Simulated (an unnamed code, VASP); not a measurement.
## AgAu2 (Au-Ag-Au stack, (111) layers) in two plane-wave programs

One calculation is typed for both programs; each brings its own data sets. How far apart do they land? The structure shown is the start of the unnamed-code relaxation below; VASP solves that cell, so the two are compared at the walk's first step.

Calculated with the unnamed code; plane waves, with VASP 6.6.1 beside it; LDA.

### 1. The starting structure

The cell holds 3 atoms: 2 Au and 1 Ag. Its edges and angles: a = 2.753 Å, b = 2.753 Å, c = 33.245 Å, α = 90.0°, β = 90.0°, γ = 120.0°. It derives from AgAu2. Vacuum lies along c.

### 2. The unnamed code: relaxation, LDA

The unnamed code runs on its PAW soft_1 files.

The two programs are compared at the cell with which this relaxation starts, whose forces are those of its first step.

The input, input.yaml:

```yaml
crystal:
  lattice:
    - [2.7535568219, -2.7485e-06, 0.0]
    - [-1.3767760307, 2.3846515328, 0.0]
    - [0.0, 0.0, 33.2454533171]
  atoms:
    - { symbol: Au, position: [0.0, 0.0, 0.1639140645] }
    - { symbol: Ag, position: [0.3333333333, 0.6666666667, 0.2364643648] }
    - { symbol: Au, position: [0.6666666667, 0.3333333333, 0.309014665] }
  periodic: [true, true, false]
kpoints:
  mp_grid: { grid: [12, 12, 1] }
hamiltonian:
  xc: lda
  pseudopotentials: { kind: paw, paw: { folder: soft_1 }, xc_functional: pbe }
scf:
  occupations: { method: methfessel_paxton, width: 0.2 }
output:
  forces: true
  stress: true
  eigenvalues: true
  write_density: true
  write_potential: true
  elf: true
  volumetric_format: npy
relax:
  adjacent_minimum: "off"
  f_tol: 0.001
  max_steps: 60
  cell: { stress_2d_tol: 0.002 }
```

Command:

```console
> dft run input.yaml --threads 8 --pin off --max-ram 20480MiB --backend cpu --events-out ev --progress --plain --runs-dir out
```

Numbers of over 12 decimals in the logs are rounded to 6 here.

Output:

```text
Engine: dft, aarch64-unknown-linux-gnu
Pseudopotentials: kind: paw
Pseudopotential: Au, paw, valence charge 19, recommended cutoff 420 eV (normal), soft_1/Au.paw
Pseudopotential: Ag, paw, valence charge 19, recommended cutoff 420 eV (normal), soft_1/Ag.paw
Functional definition: SPW92
  exchange = slater_x
  correlation = pw_c
Crystal: 3 atoms, lattice volume = 218.299 Å³
Basis set: ecut = 420 eV, 4269 PW (Γ)
Bands: 35, of which v1, the nominal top of the filled ones, is band 29 counted from 1 (28 counted from 0)
Symmetry: 12 space group operations
Space group: P-3m1 (ITA 164), of the structure as read, at distance tolerance 6.0e-5 Å
k-points: 19 of 144
Non-local potential: Au, projectors of the file, l = 0: 3, l = 1: 2, l = 2: 2, l = 3: 1
Non-local potential: Ag, projectors of the file, l = 0: 3, l = 1: 2, l = 2: 2, l = 3: 1
PAW form: soft (Blöchl's): semilocal exchange-correlation on the pseudo side does not see the compensation charge
PAW frozen core: Au, regenerated for the run's functional, and the local potential with it (the file was generated under x = pbe(κ = 0.804, μ = 0.219515), c = pbe(β = 0.066725))
PAW frozen core: Ag, regenerated for the run's functional, and the local potential with it (the file was generated under x = pbe(κ = 0.804, μ = 0.219515), c = pbe(β = 0.066725))
PAW one-centre angular grid: Au, 590 points (default); XC on 64 Gauss nodes
PAW one-centre angular grid: Ag, 590 points (default); XC on 64 Gauss nodes
Initial density: superposition of atomic densities (neutral atoms: chi_scale 0, normalization atom)
Initial wavefunctions: pseudopotential atomic-orbital guess
Functional: x = slater, c = lda
SCF iter   1: F=—  HF=-33191.383523 eV  |F-HF|=—  |Δ(HF+E_count)|=         —  Δρ=3.94e-2  dr2=3.60e0  ethr=3.10e-3  ⟨swp⟩=15.1  Hψ=5104  notcnv=0
preconditioner: auto → LDOS  [insulator: Δε(μ)=0.139 eV  Ē_g=9.269 eV  σ=0.200 eV  W_gap=0.53  n_scr=22 (ndim 8)  ℏωp=14.4 eV  f_vac=0.739  D(μ)=1.10/eV (n_scr^D=10)  ε∞_Penn≈3.4  β→1.0]
SCF iter   2: F=—  HF=-33191.715959 eV  |F-HF|=—  |Δ(HF+E_count)|=   3.32e-1  S|Δr|=    0.00e0  Δρ=4.70e-2  dr2=4.20e0  ethr=3.10e-3  ⟨swp⟩=3.7  Hψ=1899  notcnv=0  defer=26
SCF iter   3: F=—  HF=-33190.315583 eV  |F-HF|=—  |Δ(HF+E_count)|=    1.40e0  S|Δr|=    0.00e0  Δρ=6.69e-3  dr2=9.43e-2  ethr=3.10e-3  ⟨swp⟩=3.0  Hψ=1729  notcnv=0  defer=27
SCF iter   4: F=—  HF=-33190.297939 eV  |F-HF|=—  |Δ(HF+E_count)|=   1.76e-2  S|Δr|=    0.00e0  Δρ=2.68e-3  dr2=1.97e-2  ethr=1.65e-4  ⟨swp⟩=3.0  Hψ=1563  notcnv=0  defer=27
SCF iter   5: F=—  HF=-33190.293344 eV  |F-HF|=—  |Δ(HF+E_count)|=   4.59e-3  S|Δr|=    0.00e0  Δρ=6.34e-4  dr2=9.08e-4  ethr=3.46e-5  ⟨swp⟩=3.5  Hψ=1403  notcnv=0  defer=27
SCF iter   6: F=—  HF=-33190.293136 eV  |F-HF|=—  |Δ(HF+E_count)|=   2.08e-4  S|Δr|=    0.00e0  Δρ=1.32e-4  dr2=4.16e-5  ethr=1.59e-6  ⟨swp⟩=3.5  Hψ=1414  notcnv=0  defer=27
SCF iter   7: F=—  HF=-33190.293132 eV  |F-HF|=—  |Δ(HF+E_count)|=   4.29e-6  S|Δr|=    0.00e0  Δρ=2.94e-5  dr2=2.23e-6  ethr=7.30e-8  ⟨swp⟩=3.3  Hψ=1498  notcnv=0  defer=27
SCF iter   8: F=—  HF=-33190.293131 eV  |F-HF|=—  |Δ(HF+E_count)|=   6.46e-7  S|Δr|=    0.00e0  Δρ=1.14e-5  dr2=4.03e-7  ethr=3.92e-9  ⟨swp⟩=4.0  Hψ=1552  notcnv=0  defer=27
iter 9 did not close the SCF: its close was put off until two iterations running show no level that it waits for move by more than its bar (scf_convergence_deferred on its scf_iter line)
SCF iter   9: F=-33190.293131 eV  HF=-33190.293131 eV  |F-HF|=3.80e-8  |Δ(HF+E_count)|=   5.75e-8  S|Δr|=    0.00e0  Δρ=3.61e-6  dr2=4.99e-8  ethr=1.75e-10  ⟨swp⟩=30.8  Hψ=8431  notcnv=0
[...]
SCF 1 converged in 11 iterations: F = -33190.293131 eV  dr2 = 3.40e-11
  greatest PAW one-centre occupation: 1.001 electrons in one spin orbital (limit 2), on the Au atom at site 2 (counted from 0), in its partial waves of l = 0
relax step   1: F+E_penalty+E_count = -33190.29313142 eV  Δ(F+E_penalty+E_count) = +0.000e0 eV  max|allowed force component| = 7.961e-3 eV/Å  Δτ_max = 0.0000 Å  P = -0.045 N/m  Ω = 218.299 Å³  fix = [c, alpha, beta]  reactions: c -0.000 N/m  (11 SCF iters, dr2 threshold 1.00e-7 eV, accepted)
Crystal: 3 atoms, lattice volume = 218.180 Å³
Initial density: handed on by an earlier stage of this run
Initial wavefunctions: those handed on with the density
[...]
iter 1 solved again at ethr=8.10e-7 eV; its pass at ethr=3.10e-3 eV (dr2=4.62e-4 eV) is discarded
SCF iter   1: F=—  HF=-33190.293183 eV  |F-HF|=—  |Δ(HF+E_count)|=         —  Δρ=4.65e-6  dr2=1.24e-8  ethr=8.10e-7  ⟨swp⟩=5.7  Hψ=7992  notcnv=0
eigensolver tolerance schedule: the retry pair's looser diagonalisation over-reported the residual by 37239.56 of it (diagonalisation noise at an unbounded share of the residual, at the tolerance the schedule requests for it); recorded, not acted on — ethr = c·dr2/N_el stays at c = 1.0e-1
SCF iter   2: F=—  HF=-33190.293152 eV  |F-HF|=—  |Δ(HF+E_count)|=   3.06e-5  S|Δr|=    0.00e0  Δρ=5.45e-6  dr2=4.14e-8  ethr=2.18e-11  ⟨swp⟩=7.3  Hψ=3129  notcnv=0
SCF iter   3: F=—  HF=-33190.293152 eV  |F-HF|=—  |Δ(HF+E_count)|=   9.96e-9  S|Δr|=    0.00e0  Δρ=3.07e-6  dr2=4.63e-9  ethr=2.18e-11  ⟨swp⟩=3.4  Hψ=1576  notcnv=0
SCF iter   4: F=—  HF=-33190.293152 eV  |F-HF|=—  |Δ(HF+E_count)|=  9.53e-10  S|Δr|=    0.00e0  Δρ=2.13e-6  dr2=2.77e-9  ethr=8.13e-12  ⟨swp⟩=2.8  Hψ=1223  notcnv=0
SCF iter   5: F=—  HF=-33190.293152 eV  |F-HF|=—  |Δ(HF+E_count)|=  9.90e-10  S|Δr|=    0.00e0  Δρ=7.39e-7  dr2=3.27e-10  ethr=4.85e-12  ⟨swp⟩=2.7  Hψ=1365  notcnv=0
SCF iter   6: F=—  HF=-33190.293152 eV  |F-HF|=—  |Δ(HF+E_count)|=  1.09e-10  S|Δr|=    0.00e0  Δρ=7.25e-8  dr2=3.18e-12  ethr=5.73e-13 (applied; sched 1.00e-12)  ⟨swp⟩=2.6  Hψ=1387  notcnv=0
SCF iter   7: F=—  HF=-33190.293152 eV  |F-HF|=—  |Δ(HF+E_count)|=  8.73e-11  S|Δr|=    0.00e0  Δρ=7.91e-8  dr2=4.31e-12  ethr=5.58e-15 (applied; sched 1.00e-12)  ⟨swp⟩=4.1  Hψ=1909  notcnv=0
SCF iter   8: F=—  HF=-33190.293152 eV  |F-HF|=—  |Δ(HF+E_count)|=  1.09e-10  S|Δr|=    0.00e0  Δρ=1.76e-8  dr2=2.37e-13  ethr=7.56e-15 (applied; sched 1.00e-12)  ⟨swp⟩=2.4  Hψ=1197  notcnv=0
SCF iter   9: F=-33190.293152 eV  HF=-33190.293152 eV  |F-HF|=9.46e-11  |Δ(HF+E_count)|=  1.53e-10  S|Δr|=    0.00e0  Δρ=6.81e-9  dr2=3.90e-14  ethr=1.00e-12  ⟨swp⟩=11.5  Hψ=3705  notcnv=0
SCF 6 converged in 9 iterations: F = -33190.293152 eV  dr2 = 3.90e-14
relax step   6: F+E_penalty+E_count = -33190.29315217 eV  Δ(F+E_penalty+E_count) = +8.089e-6 eV  max|allowed force component| = 8.767e-7 eV/Å  Δτ_max = 0.0000 Å  P = +0.000 N/m  Ω = 218.203 Å³  fix = [c, alpha, beta]  reactions: c +0.000 N/m  stress off target by 1.29e-4 N/m on what of the cell is left free  SCF on the basis re-selected at this cell (its energy is not comparable with the rows above)  (9 SCF iters)
basis re-selected at this cell: Δ(F+E_penalty+E_count) = +8.089e-6 eV, ΔP = +0.000 N/m vs the last step (what re-selecting the basis moved, of the pressure what is left beyond the Pulay correction that the steps carried, after the strain that the cell walked since its last selection, with what the two solves' SCF thresholds leave and, on support functions, any second-order correction that the steps lacked; it is no m [...]
WARN: The output density's exchange-correlation potential varies sharply where the density is thin. Do not read a vacuum level from v_tot or v_xc, or from such a field of the output density. On a cell that repeats whose density bears no net charge and no dipole along the vacuum's axis use v_es (v_loc + v_h of the components); under efield.dipole_correction with no amplitude use v_es + v_field, which holds any externa [...]
SCF converged after 9 iterations
Stability not checked: this state was not tested for a lower state beside it, because cold or Methfessel-Paxton smearing, or corrected tetrahedra, fill the levels in a way that the test cannot read (fill_not_monotonic; see scf.lower_state_search)
Free energy (F): -33190.293152 eV
Harris-Foulkes:  -33190.293152 eV  (|F-HF|=9.46e-11)
Internal energy: -33190.295461 eV  (E = F + TS)
E sigma→0 (E₀):  -33190.293730 eV
Entropy (-TS):   0.002309 eV (0.770 meV/atom)
Fermi energy:    -5.495226 eV
--- Per-component energies (eV) ---
  E_band       = -2077.237731
  E_kinetic    = 1625.779279
  E_local      = -273826.774488  (includes V_loc(G=0)·N_el)
  E_nonlocal   = 248.980971
  E_hartree    = 135952.464785
  E_xc         = -586.604810
  E_vxc        = -723.983235  (∫ρ·V_xc dr)
  E_paw        = -22719.397011  (= ΣΔE_a)
  E_vpaw       = -1306.173192  (= ΣTr[D̂ρ^β])
  E_aug_tail   = 0.003327  (compensation charges beyond the density's cutoff)
  E_ewald      = 126113.482186
  E_core_change = 1.770300  (= ΣΔE_core)
  E_smearing   = 0.002309  (= −TS)
  E_closure    = 0.000000  (closes the sum)
  Σ components = -33190.293152   (vs F -33190.293152, Δ=0.00e0)
--- Forces (eV/Å), atoms counted from 1 ---
  atom   1  Au     0.00000000     0.00000000    -0.00000088
  atom   2  Ag    -0.00000000     0.00000000     0.00000000
  atom   3  Au    -0.00000000    -0.00000000     0.00000088
  max |Σ_I F_I| component: 9.25e-18 eV/Å
--- 2D stress c σ (N/m, compression-positive) ---
        0.000129      -0.000000      -0.000000
       -0.000000       0.000129       0.000000
       -0.000000       0.000000       0.000000
  P = ½ c Tr σ = 0.0001 N/m
--- Band table (eV; the first three rows and the last of 19) ---
  k-point 0: bands = [... 25 lower, -7.9260, -7.9260, -7.7451, -7.7451, -7.4174, -5.7055, -0.7582 (-0.7595°), -0.1672 (-0.1982°?), ... 2 higher]
  k-point 1: bands = [... 25 lower, -8.4019, -8.1818, -7.9569, -7.7683, -6.8960, -5.0671, -0.6194 (-0.6205°), 0.0217 (-0.0101°?), ... 2 higher]
  k-point 2: bands = [... 25 lower, -8.9343, -8.5602, -8.0477, -7.8248, -6.1952, -3.8067, -0.1969 (-0.1975°), 0.5860 (0.5522°?), ... 2 higher]
  k-point 18: bands = [... 25 lower, -8.1169, -8.1169, -1.8953, -1.8953, -0.5555, 0.2307, 0.2307, 0.5385, ... 2 higher]
  ° read free of the cell's end (the report's vacuum.weakly_bound_levels)
  °? not known for the slab's own: over its row's bound_up_to_ev there, or no deeper under its free states than its continued_xc_part_ev in size
--- Relaxed structure (5 steps of the walk, 4 accepted, 1 SCFs on fresh bases) ---
  F+E_penalty+E_count = -33190.29315217 eV   max|allowed force component| = 8.767e-7 eV/Å   (the final SCF, on the basis selected at the relaxed cell)
  cell:  # Å, volume = 218.2028 Å³
    - [2.752952, -2.7478846120666446e-6, 0]
    - [-1.376474, 2.384128, 0]
    - [0, 0, 33.2454533171]
  atoms:
    - { symbol: Au, position: [0, 0, 0.163849] }
    - { symbol: Ag, position: [0.333333, 0.666667, 0.236464] }
    - { symbol: Au, position: [0.666667, 0.333333, 0.309080] }
```

Run time: 8.7 s. Hardware: 8 threads of Arm Neoverse V2, shared host; peak memory 0.73 GiB.

The column dr2 measures how far the density is from self-consistency, as an energy; F and HF (Harris–Foulkes) agree once it is small.

[end of part 1 of 2]

[Lines on the potential files, build, host, timing and source positions are cut from VASP's logs without a mark.]

[Logs are printed without paths, hosts, clocks, repeated set-up lines and the standing remarks that a program may print on its own settings, such as how far it seeks lower states.]

[Hosts, paths, dates, database ids (printed as entryN), source tags and the programs' standing remarks are cut or masked in the printed files.]

[VASP runs that did not converge can be left out without a line of their own.]
